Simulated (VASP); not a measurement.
Here is the system:

```
AuCu3
1.0
    3.75070     0.00000     0.00000
    0.00000     3.75070     0.00000
    0.00000     0.00000     3.75070
Cu Au
3 1
Cartesian
  0.00000   1.87535   1.87535
  1.87535   0.00000   1.87535
  1.87535   1.87535   0.00000
  0.00000   0.00000   0.00000
```

Method: AM05 GGA, VASP's PBE PAW potentials (set 64) (plane waves; VASP). Numerical set-up: 520 eV cut-off, 8×8×8 Γ-centred mesh, first-order Methfessel-Paxton smearing of 0.10 eV, potentials Cu Au.

### Question
Give the stress tensor in GPa (positive for a compressed cell).

### Answer

```
-4.42   0.00   0.00
 0.00  -4.42   0.00
 0.00   0.00  -4.42
```
The pressure is its mean diagonal, -4.42 GPa.

The compound is Cu3Au in the L1_2 structure. This cell is one point of a volume scan, at 1.03 of the reference volume.
